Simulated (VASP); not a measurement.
Here is the system:

```
Ti
1.0
    1.46422    -2.53611     0.00000
    1.46422     2.53611     0.00000
    0.00000     0.00000     4.64226
Ti
2
Direct
  0.33333   0.66667   0.25000
  0.68638   0.31362   0.75000
```

The numbers are results of PBE GGA, VASP's PBE PAW potentials (set 64) (plane waves; VASP), not measurements. Numerical set-up: 480 eV cut-off, 14×14×8 Γ-centred mesh, first-order Methfessel-Paxton smearing of 0.10 eV, potentials Ti_sv.

### Question
What does the run give for the energy per atom (σ→0), largest force, band gap (on the k-mesh) with the smallest direct gap where there is one?

### Answer

```
Item                                                        Result
------------------------  ----------------------------------------
band gap (on the k-mesh)  none (metal, semimetal or under 0.01 eV)
energy per atom (σ→0)                               -7.832 eV/atom
largest force                                           0.164 eV/Å
```

Total energies compare only between runs with the same potentials, cut-off and functional.

The compound is Ti in the hcp structure. This cell was strained or had an atom moved on purpose.
